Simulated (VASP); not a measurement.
All values below come from PBEsol GGA, VASP's PBE PAW potentials (set 64) (plane waves; VASP 6.6.1).

A VASP calculation is set up with these files.

**INCAR**
```
SYSTEM  =  AgCl
PREC  =  Accurate; ENCUT  =  400; LREAL  =  .FALSE.
LASPH  =  .TRUE.; NBANDS  =  39
EDIFF  =  1E-7; NELM  =  100; ALGO  =  Normal
LMAXMIX  =  4
ISMEAR  =  0; SIGMA  =  0.01
GGA  =  PS
LWAVE  =  .FALSE.; LCHARG  =  .FALSE.; NEDOS  =  1001
LOPTICS  =  .TRUE.; CSHIFT  =  0.1
```

### KPOINTS
```
Automatic mesh
0
Gamma
11 11 11
0 0 0
```

POSCAR:
```
AgCl
3.8461360
  0.0000000000   0.7071067121   0.7071067121
  0.7071067121   0.0000000000   0.7071067121
  0.7071067121   0.7071067121   0.0000000000
Ag Cl
1 1
direct
  1.0000000000   1.0000000000   0.0000000000
  0.5000000000   0.5000000000   0.5000000000
```

POTCAR, in this order: Ag Cl (PBE.64 set). Program: vasp_std.

Output of the run:

**OSZICAR**
```
       N       E                     dE             d eps       ncg     rms          rms(c)
DAV:   1     0.114451363871E+03    0.11445E+03   -0.56415E+03  4400   0.336E+02
DAV:   2    -0.651829836899E+00   -0.11510E+03   -0.98014E+02  5277   0.121E+02
DAV:   3    -0.620213897046E+01   -0.55503E+01   -0.54918E+01  5435   0.273E+01
DAV:   4    -0.622087679699E+01   -0.18738E-01   -0.18734E-01  5311   0.165E+00
DAV:   5    -0.622096717298E+01   -0.90376E-04   -0.90373E-04  5320   0.112E-01    0.786E+00
DAV:   6    -0.606937900780E+01    0.15159E+00   -0.41610E-02  5408   0.291E+00    0.498E+00
DAV:   7    -0.606293501338E+01    0.64440E-02   -0.11502E-02  5280   0.439E-01    0.229E+00
DAV:   8    -0.606185530102E+01    0.10797E-02   -0.23659E-03  5370   0.209E-01    0.114E-01
DAV:   9    -0.606182458156E+01    0.30719E-04   -0.98584E-05  5291   0.586E-02    0.417E-02
DAV:  10    -0.606184024570E+01   -0.15664E-04   -0.16071E-05  5241   0.251E-02    0.328E-02
DAV:  11    -0.606183963641E+01    0.60929E-06   -0.11682E-06  5211   0.939E-03    0.280E-03
DAV:  12    -0.606183964427E+01   -0.78587E-08   -0.21648E-07  5441   0.163E-03
   1 F= -.60618396E+01 E0= -.60618396E+01  d E =-.141968E-37
 imaginary and real dielectric function
```

**OUTCAR**
```
------------------------ aborting loop because EDIFF is reached ----------------------------------------
  FORCE on cell =-STRESS in cart. coord.  units (eV):
  Direction    XX          YY          ZZ          XY          YZ          ZX
  --------------------------------------------------------------------------------------
  Total       -0.0005541     -0.0005541     -0.0005541     -0.0000000      0.0000000     -0.0000000
  in kB       -0.0220663     -0.0220663     -0.0220663     -0.0000000      0.0000000     -0.0000000
  external PRESSURE =      -0.0220663 kB  Pullay stress =       0.0000000 kB
  volume of cell :       40.23
      direct lattice vectors                 reciprocal lattice vectors
     0.000000000  2.719628581  2.719628581    -0.183848634  0.183848634  0.183848634
     2.719628581  0.000000000  2.719628581     0.183848634 -0.183848634  0.183848634
     2.719628581  2.719628581  0.000000000     0.183848634  0.183848634 -0.183848634
  FREE ENERGIE OF THE ION-ELECTRON SYSTEM (eV)
  ---------------------------------------------------
  free  energy   TOTEN  =        -6.0618396443 eV

  energy  without entropy=       -6.0618396443  energy(sigma->0) =       -6.06183964

 plasma frequency squared (from intraband transitions) (eV^2)
  --------------------------------------------------------------------------------------
       0.000       0.000       0.000
       0.000       0.000      -0.000
       0.000      -0.000       0.000

 plasma frequency squared (from interband transitions, int dw w eps(2)(w)) (eV^2)
  --------------------------------------------------------------------------------------
     486.412       0.000      -0.000       0.000      -0.000       0.000
      -0.000      -0.000     486.412       0.000      -0.000       0.000
      -0.000      -0.000      -0.000      -0.000     486.412       0.000
```
(Selected blocks of OUTCAR.)

The compound is AgCl in the rock salt structure. It was relaxed first, which changed the volume by -6 %.
